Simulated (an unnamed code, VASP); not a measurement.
# GaAs: VASP beside the unnamed code

Wanted: the spread between two codes on one cell, functional and k mesh. The cell is generated by rule, not measured, and may not be a known phase. The structure shown is the end of the unnamed-code relaxation below.

Method: plane waves, with VASP 6.6.1 beside it; LDA, in the unnamed code.

The structure was built from a prototype and need not be the compound's stable phase.

**1. Starting point**

It takes space group I-4m2 (No. 119, tetragonal). Conventional cell: a = 4.066 Å, b = 4.066 Å, c = 5.458 Å, α = 90.00°, β = 90.00°, γ = 90.00°. Nearest to Ga lie 4 As at 2.45 Å. Nearest to As lie 4 Ga at 2.45 Å. Farther neighbours are not listed.

**2. The unnamed code: relaxation, LDA**

The unnamed code runs on its default PAW (the set named soft_2) files.

This run makes the geometry at which the two programs are then compared.

input.yaml reads:

```yaml
crystal:
  lattice:
    - [4.066, 0.0, 0.0]
    - [0.0, 4.066, 0.0]
    - [0.0, 0.0, 5.7498653588]
  atoms:
    - { symbol: Ga, position: [0.0, 0.0, 0.0] }
    - { symbol: As, position: [0.5, 0.0, 0.25] }
    - { symbol: Ga, position: [0.5, 0.5, 0.5] }
    - { symbol: As, position: [0.0, 0.5, 0.75] }
kpoints:
  mp_grid: { grid: [6, 6, 4] }
scf:
  occupations: { method: fixed }
  max_iter: 120
hamiltonian:
  xc: lda
output: {}
relax:
  f_tol: 0.01
  max_steps: 40
  cell: { fix: [a, b, angles] }
```

The run is started by

```sh
> dft run input.yaml --threads 4 --pin off --max-ram 10240MiB --backend cpu --events-out ev --progress --plain --runs-dir out
```

Numbers of over 12 decimals in the logs are rounded to 6 here.

The log of the run:

```text
Engine: dft, aarch64-unknown-linux-gnu
Pseudopotentials: kind: paw
Pseudopotential: Ga, paw, valence charge 13, recommended cutoff 420 eV (normal), Ga.paw
Pseudopotential: As, paw, valence charge 15, recommended cutoff 420 eV (normal), As.paw
Functional definition: SPW92
  exchange = slater_x
  correlation = pw_c
Crystal: 4 atoms, lattice volume = 95.059 Å³
Basis set: ecut = 420 eV, 1875 PW (Γ)
Bands: 34, of which v1, the nominal top of the filled ones, is band 28 counted from 1 (27 counted from 0)
Symmetry: 16 space group operations
Space group: I-4m2 (ITA 119), of the structure as read, at distance tolerance 4.6e-5 Å
k-points: 30 of 144 (time reversal used)
Non-local potential: Ga, projectors of the file, l = 0: 2, l = 1: 2, l = 2: 3, l = 3: 1
Non-local potential: As, projectors of the file, l = 0: 2, l = 1: 2, l = 2: 3, l = 3: 1
PAW form: soft (Blöchl's): semilocal exchange-correlation on the pseudo side does not see the compensation charge
PAW frozen core: Ga, regenerated for the run's functional, and the local potential with it (the file was generated under x = pbe(κ = 0.804, μ = 0.219515), c = pbe(β = 0.066725))
PAW frozen core: As, regenerated for the run's functional, and the local potential with it (the file was generated under x = pbe(κ = 0.804, μ = 0.219515), c = pbe(β = 0.066725))
PAW one-centre angular grid: Ga, 590 points (default); XC on 64 Gauss nodes
PAW one-centre angular grid: As, 590 points (default); XC on 64 Gauss nodes
Initial density: superposition of atomic densities (neutral atoms: chi_scale 0, normalization atom), corrected by the library's trained network
Initial wavefunctions: pseudopotential atomic-orbital guess
Functional: x = slater, c = lda
SCF iter   1: F=—  HF=-16962.467669 eV  |F-HF|=—  |Δ(HF+E_count)|=         —  Δρ=5.32e-3  dr2=1.88e-2  ethr=1.77e-3  ⟨swp⟩=4.4  Hψ=3320  notcnv=0  defer=105
preconditioner: auto → Resta (q_TF=auto, 2.498 Å⁻¹)  ε∞=3.5  [insulator: Δε(μ)=0.000 eV  Ē_g=14.447 eV  n_scr=28 (ndim 8)  ℏωp=22.9 eV  f_vac=0.103  ε∞_Penn≈3.5]
SCF iter   2: F=—  HF=-16962.460823 eV  |F-HF|=—  |Δ(HF+E_count)|=   6.85e-3  Δρ=2.93e-3  dr2=4.70e-3  ethr=3.36e-5  ⟨swp⟩=2.6  Hψ=1796  notcnv=0  defer=120
SCF iter   3: F=—  HF=-16962.460258 eV  |F-HF|=—  |Δ(HF+E_count)|=   5.65e-4  Δρ=6.78e-4  dr2=4.38e-4  ethr=8.40e-6  ⟨swp⟩=2.1  Hψ=1534  notcnv=0  defer=120
SCF iter   4: F=—  HF=-16962.460199 eV  |F-HF|=—  |Δ(HF+E_count)|=   5.99e-5  Δρ=2.60e-4  dr2=7.43e-5  ethr=7.82e-7  ⟨swp⟩=2.4  Hψ=1802  notcnv=0  defer=120
SCF iter   5: F=—  HF=-16962.460180 eV  |F-HF|=—  |Δ(HF+E_count)|=   1.88e-5  Δρ=1.27e-4  dr2=1.69e-5  ethr=1.33e-7  ⟨swp⟩=2.0  Hψ=1328  notcnv=0  defer=54
SCF iter   6: F=—  HF=-16962.460181 eV  |F-HF|=—  |Δ(HF+E_count)|=   1.65e-6  Δρ=3.92e-5  dr2=1.51e-6  ethr=3.02e-8  ⟨swp⟩=2.0  Hψ=1504  notcnv=0  defer=54
SCF iter   7: F=-16962.460181 eV  HF=-16962.460181 eV  |F-HF|=1.81e-8  |Δ(HF+E_count)|=   8.74e-7  Δρ=8.34e-6  dr2=5.26e-8  ethr=1.79e-10  ⟨swp⟩=3.0  Hψ=4294  notcnv=0
SCF 1 converged in 7 iterations: F = -16962.460181 eV  dr2 = 5.26e-8
  greatest PAW one-centre occupation: 0.999 electrons in one spin orbital (limit 2), on the As atom at site 3 (counted from 0), in its partial waves of l = 2
relax step   1: F+E_penalty+E_count = -16962.46018056 eV  Δ(F+E_penalty+E_count) = +0.000e0 eV  max|allowed force component| = 7.557e-17 eV/Å  Δτ_max = 0.0000 Å  P = -4.689 GPa  Ω = 95.059 Å³  fix = [a, b, alpha, beta, gamma]  reactions: a -4.633, b -4.633 GPa  (7 SCF iters, dr2 threshold 1.00e-7 eV, accepted)
[...]
relax step   2: F+E_penalty+E_count = -16962.53616161 eV  Δ(F+E_penalty+E_count) = -7.598e-2 eV  max|allowed force component| = 8.977e-17 eV/Å  Δτ_max = 0.0000 Å  P = -2.152 GPa  Ω = 90.650 Å³  energy of the carried Pulay correction = +7.479e-4 eV  fix = [a, b, alpha, beta, gamma]  reactions: a -2.998, b -2.998 GPa  (6 SCF iters, dr2 threshold 4.00e-7 eV, accepted)
[...]
relax step   3: F+E_penalty+E_count = -16962.53684044 eV  Δ(F+E_penalty+E_count) = -6.788e-4 eV  max|allowed force component| = 2.841e-17 eV/Å  Δτ_max = 0.0000 Å  P = -1.822 GPa  Ω = 90.182 Å³  energy of the carried Pulay correction = +8.292e-4 eV  fix = [a, b, alpha, beta, gamma]  reactions: a -2.759, b -2.759 GPa  (4 SCF iters, dr2 threshold 4.00e-7 eV, accepted)
[...]
relax step   4: F+E_penalty+E_count = -16962.53683970 eV  Δ(F+E_penalty+E_count) = +7.410e-7 eV  max|allowed force component| = 5.215e-17 eV/Å  Δτ_max = 0.0000 Å  P = -1.856 GPa  Ω = 90.229 Å³  energy of the carried Pulay correction = +8.210e-4 eV  fix = [a, b, alpha, beta, gamma]  reactions: a -2.784, b -2.784 GPa  (4 SCF iters, dr2 threshold 6.61e-9 eV, accepted)
[...]
relax step   5: F+E_penalty+E_count = -16962.53609614 eV  Δ(F+E_penalty+E_count) = +7.436e-4 eV  max|allowed force component| = 4.564e-17 eV/Å  Δτ_max = 0.0000 Å  P = -1.858 GPa  Ω = 90.229 Å³  fix = [a, b, alpha, beta, gamma]  reactions: a -2.784, b -2.784 GPa  stress off target by 4.81e-3 GPa on what of the cell is left free  SCF on the basis re-selected at this cell (its energy is not comparable with the rows above)  (6 SCF iters)
basis re-selected at this cell: Δ(F+E_penalty+E_count) = +7.436e-4 eV, ΔP = -0.002 GPa vs the last step (what re-selecting the basis moved, of the pressure what is left beyond the Pulay correction that the steps carried, after the strain that the cell walked since its last selection, with what the two solves' SCF thresholds leave and, on support functions, any second-order correction that the steps lacked; it is no m [...]
SCF converged after 6 iterations
Free energy (F): -16962.536096 eV
Harris-Foulkes:  -16962.536096 eV  (|F-HF|=1.09e-11)
Internal energy: -16962.536096 eV  (E = F + TS)
E sigma→0 (E₀):  -16962.536096 eV
Fermi energy:    8.072778 eV
--- Per-component energies (eV) ---
  E_band       = -646.539156
  E_kinetic    = 440.424900
  E_local      = -7845.470659  (includes V_loc(G=0)·N_el)
  E_nonlocal   = -477.132026
  E_hartree    = 3943.633905
  E_xc         = -295.799947
  E_vxc        = -276.729080  (∫ρ·V_xc dr)
  E_paw        = -7333.549187  (= ΣΔE_a)
  E_vpaw       = -374.899936  (= ΣTr[D̂ρ^β])
  E_aug_tail   = -0.000247  (compensation charges beyond the density's cutoff)
  E_ewald      = -5402.250255
  E_core_change = 7.607420  (= ΣΔE_core)
  E_smearing   = -0.000000  (= −TS)
  E_closure    = 0.000000  (closes the sum)
  Σ components = -16962.536096   (vs F -16962.536096, Δ=0.00e0)
--- Forces (eV/Å), atoms counted from 1 ---
  atom   1  Ga    -0.00000000    -0.00000000    -0.00000000
  atom   2  As     0.00000000     0.00000000     0.00000000
  atom   3  Ga    -0.00000000    -0.00000000    -0.00000000
  atom   4  As     0.00000000     0.00000000    -0.00000000
  max |Σ_I F_I| component: 1.52e-16 eV/Å
--- Stress (GPa, compression-positive) ---
       -2.784324       0.000000      -0.000000
        0.000000      -2.784324       0.000000
       -0.000000      -0.000000      -0.004809
  P = ⅓ Tr σ = -1.8578 GPa (-18.578 kbar)
--- Relaxed structure (4 steps of the walk, 4 accepted, 1 SCFs on fresh bases) ---
  F+E_penalty+E_count = -16962.53609614 eV   max|allowed force component| = 4.564e-17 eV/Å   (the final SCF, on the basis selected at the relaxed cell)
  cell:  # Å, volume = 90.2294 Å³
    - [4.066, 0, 0]
    - [0, 4.066, 0]
    - [0, 0, 5.457747]
  atoms:
    - { symbol: Ga, position: [0, 0, 0] }
    - { symbol: As, position: [0.5, 0, 0.250000] }
    - { symbol: Ga, position: [0.5, 0.5, 0.500000] }
    - { symbol: As, position: [0, 0.5, 0.750000] }
```

Elapsed: 7.4 s, on 4 threads of Arm Neoverse V2, shared host; peak memory 0.39 GiB.

**3. VASP: single point, LDA**

The same cell, functional (in two slightly different forms) and mesh now go to VASP, with its own data sets.

Lines of VASP's logs that name or quote its potential files are left out.

INCAR reads:

```
SYSTEM = GaAs
PREC = Accurate
ENCUT = 500
EDIFF = 1E-06
NELM = 120
ISMEAR = 0
SIGMA = 0.01
LREAL = .FALSE.
ALGO = Normal
GGA = CA
NBANDS = 24
LORBIT = 11
LWAVE = .FALSE.
LCHARG = .FALSE.
ISIF = 2
LASPH = .TRUE.
GGA_COMPAT = .FALSE.
KPAR = 2
```

POSCAR reads:

```
GaAs
1.0
    4.0660000000      0.0000000000      0.0000000000
    0.0000000000      4.0660000000      0.0000000000
    0.0000000000      0.0000000000      5.4577467476
Ga As
2 2
Direct
    0.0000000000      0.0000000000      0.0000000000
    0.5000000000      0.5000000000      0.5000000000
    0.5000000000      0.0000000000      0.2500000000
    0.0000000000      0.5000000000      0.7500000000
```

KPOINTS reads:

```
Automatic mesh
0
Gamma
6 6 4
0 0 0
```

PAW data sets: Ga_d and As (LDA family, release 64).

The run is started by

```sh
> mpirun -np 2 vasp_std
```

The log of the run:

```text
[banner, memory and clock lines left out]
running    2 mpi-ranks, on    1 nodes
 distrk:  each k-point on    1 cores,    2 groups
 distr:  one band on    1 cores,    1 groups

 POSCAR found type information on POSCAR GaAs
 POSCAR found :  2 types and       4 ions
 LDA part: xc-table for (Slater(with rela. corr.)+CA(PZ))
 , standard interpolation
 POSCAR, INCAR and KPOINTS ok, starting setup
 FFT: planning ... GRIDC
 FFT: planning ... GRID_SOFT
 FFT: planning ... GRID
 WAVECAR not read
 entering main loop
       N       E                     dE             d eps       ncg     rms          rms(c)
DAV:   1     0.227678975174E+03    0.22768E+03   -0.17324E+04  1472   0.206E+03
DAV:   2     0.544618868983E+01   -0.22223E+03   -0.21609E+03  1576   0.446E+02
DAV:   3    -0.189873783836E+02   -0.24434E+02   -0.24113E+02  1776   0.118E+02
DAV:   4    -0.196731131877E+02   -0.68573E+00   -0.68530E+00  1720   0.216E+01
DAV:   5    -0.196848664363E+02   -0.11753E-01   -0.11750E-01  1736   0.261E+00    0.423E+00
DAV:   6    -0.193143470301E+02    0.37052E+00   -0.57247E-01  2096   0.108E+01    0.240E+00
DAV:   7    -0.192353455490E+02    0.79001E-01   -0.24549E-01  1760   0.281E+00    0.712E-01
DAV:   8    -0.192301115773E+02    0.52340E-02   -0.36032E-02  1712   0.243E+00    0.167E-01
DAV:   9    -0.192298786588E+02    0.23292E-03   -0.40466E-03  1936   0.106E+00    0.674E-02
DAV:  10    -0.192298771552E+02    0.15036E-05   -0.38737E-04  1744   0.175E-01    0.290E-02
DAV:  11    -0.192298903207E+02   -0.13165E-04   -0.69190E-05  2064   0.931E-02    0.983E-03
DAV:  12    -0.192298875734E+02    0.27473E-05   -0.15772E-05  1672   0.417E-02    0.653E-03
DAV:  13    -0.192298878009E+02   -0.22756E-06   -0.48364E-06  1448   0.108E-02
   1 F= -.19229888E+02 E0= -.19229888E+02  d E =-.214763E-11
```

OUTCAR, selected parts (step 3):

```text
ion  position               nearest neighbor table
   1  0.000  0.000  0.000-   3 2.45   4 2.45   4 2.45   3 2.45
   2  0.500  0.500  0.500-   3 2.45   4 2.45   3 2.45   4 2.45
   3  0.500  0.000  0.250-   1 2.45   2 2.45   2 2.45   1 2.45
   4  0.000  0.500  0.750-   1 2.45   2 2.45   1 2.45   2 2.45

  LATTYP: Found a simple tetragonal cell.
 ALAT       =     4.0660000000
 C/A-ratio  =     1.3422889197

 Subroutine GETGRP returns: Found  8 space group operations
 (whereof  8 operations were pure point group operations)

The static configuration has the point symmetry D_2d.

 Found     30 irreducible k-points:

   k-points           NKPTS =     30   k-points in BZ     NKDIM =     30   number of bands    NBANDS=     24

   dimension x,y,z NGX =    30 NGY =   30 NGZ =   40
   dimension x,y,z NGXF=    60 NGYF=   60 NGZF=   80

   ENCUT  =  500.0 eV  36.75 Ry    6.06 a.u.   7.41  7.41  9.95*2*pi/ulx,y,z

   NELECT =      36.0000    total number of electrons

 k-points in reciprocal lattice and weights: Automatic mesh
   0.00000000  0.00000000  0.00000000       0.007
   0.16666667  0.00000000  0.00000000       0.028
   0.33333333  0.00000000  0.00000000       0.028
   0.50000000  0.00000000  0.00000000       0.014
   0.16666667  0.16666667  0.00000000       0.028
   0.33333333  0.16666667  0.00000000       0.056
   0.50000000  0.16666667  0.00000000       0.028
   0.33333333  0.33333333  0.00000000       0.028
   0.50000000  0.33333333  0.00000000       0.028
[...]
0.50000000  0.33333333  0.50000000       0.028
   0.50000000  0.50000000  0.50000000       0.007

 average (electrostatic) potential at core
       1 -67.5108       2 -67.5108       3 -53.7680       4 -53.7680

 E-fermi :   4.0393

 k-point     1 :       0.0000    0.0000    0.0000
  band No.  band energies     occupation
    ...
     14       0.8999      2.00000
     15       0.8999      2.00000
     16       3.7242      2.00000
     17       3.7242      2.00000
     18       3.9984      2.00000
     19       4.1397      0.00000
     20       4.9565      0.00000
     21       5.0467      0.00000
     22       7.4107      0.00000
     23       7.5538      0.00000
    ...

 k-point     2 :       0.1667    0.0000    0.0000
  band No.  band energies     occupation
    ...
     14       0.2365      2.00000
     15       1.0885      2.00000
     16       1.6747      2.00000
     17       3.2877      2.00000
     18       3.5786      2.00000
     19       5.1799      0.00000
     20       5.5687      0.00000
     21       6.5534      0.00000
     22       7.7113      0.00000
     23       7.7570      0.00000
    ...

 k-point     3 :       0.3333    0.0000    0.0000
  band No.  band energies     occupation
    ...
     14      -0.3323      2.00000
     15      -0.0830      2.00000
     16       1.6178      2.00000
     17       1.8692      2.00000
     18       3.1032      2.00000
     19       5.6714      0.00000
     20       6.2003      0.00000
     21       8.3759      0.00000
     22       8.4386      0.00000
     23       9.2517      0.00000
    ...

  Total       -1.3916599     -1.3916599      0.1647166      0.0000000      0.0000000      0.0000000
  in kB      -24.7112992    -24.7112992      2.9248239      0.0000000      0.0000000      0.0000000
  external PRESSURE =     -15.4992582 kB  Pullay stress =       0.0000000 kB

  energy-cutoff  :      500.00
  volume of cell :       90.23
      direct lattice vectors                 reciprocal lattice vectors
     4.066000000  0.000000000  0.000000000     0.245941958  0.000000000  0.000000000
     0.000000000  4.066000000  0.000000000     0.000000000  0.245941958  0.000000000
     0.000000000  0.000000000  5.457746748     0.000000000  0.000000000  0.183225797

 POSITION                                       TOTAL-FORCE (eV/Angst)
 -----------------------------------------------------------------------------------
      0.00000      0.00000      0.00000        -0.000000      0.000000     -0.000000
      2.03300      2.03300      2.72887         0.000000     -0.000000     -0.000000
      2.03300      0.00000      1.36444         0.000000     -0.000000     -0.000000
      0.00000      2.03300      4.09331         0.000000     -0.000000      0.000000
 -----------------------------------------------------------------------------------
    total drift:                                0.000000      0.000000      0.000000

  FREE ENERGIE OF THE ION-ELECTRON SYSTEM (eV)
  ---------------------------------------------------
  free  energy   TOTEN  =       -19.2298878009 eV

  energy  without entropy=      -19.2298878009  energy(sigma->0) =      -19.22988780

 total charge
# of ion       s       p       d       tot
------------------------------------------
    1        0.894   0.805   9.993  11.692
    2        0.894   0.805   9.993  11.692
    3        1.218   1.593   0.031   2.842
    4        1.218   1.593   0.031   2.842
--------------------------------------------------
tot          4.223   4.797  20.049  29.069

[... 3 further parts left out ...]
```

The run ends at a pressure of -1.55 GPa.

**4. Differences**

Known differences besides the potentials themselves: the two LDA forms differ slightly; fixed occupations in the unnamed code, narrow Gaussian smearing in VASP; the data sets hold 56 valence electrons in the unnamed code (on its default PAW (the set named soft_2) files) and 36 in VASP; the cutoff is 420 eV in the unnamed code and 500 eV in VASP; VASP's log shows a relativistic correction to its local exchange, the unnamed code's none; the unnamed code's pressure holds a Pulay correction, VASP's none. Total energies have different zeros and are not compared.

Compared:

```tsv
quantity	unnamed code	VASP	difference
pressure (GPa)	-1.86	-1.55	-0.31
gap on the k mesh (eV)	0.094	0.141	-0.047
```

A gap on the mesh is an upper bound, since the band edges may lie between its points.

**5. What came out**

```json
{
 "difference in gap on the k mesh (single point, LDA)": "-0.047 eV"
}
```

In words: The difference in gap on the k mesh is -0.047 eV (single point, LDA), within the 0.08 eV picked in this series as the mark of a large difference. The data sets hold unlike numbers of valence electrons (56 in the unnamed code and 36 in VASP), so part of the differences may come from the potentials. How closely two codes agree says nothing of how well the functional describes the real material.

[Lines on the potential files, build, host, timing and source positions are cut from VASP's logs without a mark.]

[Logs are printed without paths, hosts, clocks, repeated set-up lines and the standing remarks that a program may print on its own settings, such as how far it seeks lower states.]

[Hosts, paths, dates, database ids (printed as entryN), source tags and the programs' standing remarks are cut or masked in the printed files.]

[VASP runs that did not converge can be left out without a line of their own.]
